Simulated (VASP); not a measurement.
# MgO (space group P6_3mc): computed properties

These are PBEsol GGA, VASP's PBE PAW potentials (set 64) (plane waves; VASP) values and carry that method's errors.

| Item | Value |
|---|---|
| space group | P6_3mc (186) |
| cell | a = 3.308 Å, b = 3.308 Å, c = 4.983 Å, α = 90.00°, β = 90.00°, γ = 120.00° |
| volume per atom | 11.80 Å^3/atom |
| band gap (over mesh and band path) | 3.34 eV |
| smallest direct gap (over mesh and band path) | 3.34 eV |
| band-edge character | direct, Γ to Γ |
| density | 2.83 g/cm³ |
| mean ε∞ (DFPT) | 3.01 |
| mean ε∞ (independent particles) | 3.07 |
| mean static ε | 6.10 |
| optical Γ-point spectrum | 195 (×2), 428, 430, 520, 526 (×2), 528 (×2) cm⁻¹ |

```cif
data_Mg2O2
_chemical_formula_sum 'Mg2 O2'
_space_group_name_H-M_alt 'P63mc'
_space_group_IT_number 186
_space_group_name_Hall 'P 6c -2c'
_cell_length_a 3.30779
_cell_length_b 3.30779
_cell_length_c 4.98288
_cell_angle_alpha 90.000
_cell_angle_beta 90.000
_cell_angle_gamma 120.000
loop_
_atom_site_label
_atom_site_type_symbol
_atom_site_symmetry_multiplicity
_atom_site_Wyckoff_symbol
_atom_site_fract_x
_atom_site_fract_y
_atom_site_fract_z
_atom_site_occupancy
Mg1 Mg 2 b 0.33333 0.66667 0.00216 1
O1 O 2 b 0.33333 0.66667 0.40244 1
```

The structure comes from a computed database's MgO entry (P6_3mc); how it stands against other phases isn't given here. The cell was not relaxed at this level.
